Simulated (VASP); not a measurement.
A cell of WC (wc) near equilibrium:

```yaml
crystal:
  lattice:
    - [1.46242, -2.53299, 0.00000]
    - [1.46242, 2.53299, 0.00000]
    - [0.00000, 0.00000, 2.84838]
  atoms:
    - { symbol: W, position: [0.00000, 0.00000, 0.00000] }
    - { symbol: C, position: [0.33333, 0.66667, 0.50000] }
```

All values below come from PBE GGA, VASP's PBE PAW potentials (set 64) (plane waves; VASP).

| run | ΔE (meV/atom) | σxx | σyy | σzz | largest shear component, with its sign (GPa) | largest force (eV/Å) |
|---|---|---|---|---|---|---|
| as it is | 0.0 | -0.17 | -0.17 | 0.61 | 0.00 | 0.000 |
| after one change | 147.2 | 3.97 | 3.84 | 9.82 | -7.08 | 2.917 |
Stress is in GPa, positive when the cell is compressed.

Question: Which change was made?
A) biaxial strain of +2.0 % in the yz plane
B) atom 2 (C) moved by -0.150 Å along z
C) uniaxial strain of -2.0 % along x
D) atom 2 (C) moved by 0.200 Å along x

Answer: D, atom 2 (C) moved by 0.200 Å along x

The compound is WC in the wc structure.
